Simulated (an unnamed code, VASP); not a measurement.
**TlFeGe2: VASP beside the unnamed code**

```
CELL_PARAMETERS angstrom
0.00000 5.16613 0.00000
5.63334 -2.58306 0.00000
3.15825 0.00000 -5.89876
ATOMIC_POSITIONS crystal
Ge 0.53570 0.07140 0.71010
Ge 0.46430 0.92860 0.28990
Ge 0.17830 0.35660 0.90930
Ge 0.82170 0.64340 0.09070
Tl 0.17520 0.35040 0.36860
Tl 0.82480 0.64960 0.63140
Fe 0.24930 0.00000 0.00000
Fe 0.75070 0.00000 0.00000
```

The cell was built by a generator and needn't be a form met in nature.

Alike in both runs: task single point; functional r2SCAN; k mesh 4 × 4 × 3; no spin polarisation.

|  | VASP | unnamed code |
| --- | --- | --- |
| version | VASP 6.6.1 | unnamed code |
| potentials or method | VASP PAW PBE potentials, release 64 (Ge_d, Tl_d, Fe) | PAW plane waves |
| plane-wave cutoff (eV) | 520 | 500 |
| occupations | fermi-dirac, width 0.1 eV | fermi-dirac |
| valence electrons in the cell | 98 | 114 |

```tsv
	VASP	unnamed code	unnamed code less VASP
gap on the k mesh at the Fermi level (eV)	none	none	-
pressure (GPa)	4.0	3.9	-0.04
largest component of the traceless stress (GPa)	1.96	1.95	-0.004
rms of the force components (eV/Å)	0.459	0.449	-0.0101
```

A gap of «none» marks a metal or a gap that the smearing closes. The two sets of potentials don't hold the same shells in valence.

Caveats: the PAW data sets were made with another functional, which shifts forces and pressure a little (VASP). Spin-orbit coupling is left out, which matters for the levels of Tl. Spin polarisation is off, so any magnetic state and its effect on volume and gap are missing.

Run times:

- unnamed code: 20 s of wall time on 1 thread of an Intel Xeon Platinum 8559C (Emerald Rapids), started by `dft run input.yaml --threads 1 --pin off --max-ram 2560MiB --backend cpu --events-out ev --progress --plain --runs-dir out`.

Each run was timed once on a host shared with other jobs, which can slow it. A time includes anything else that the run computed. The unnamed code was a development build. These times show the scale of the cost.
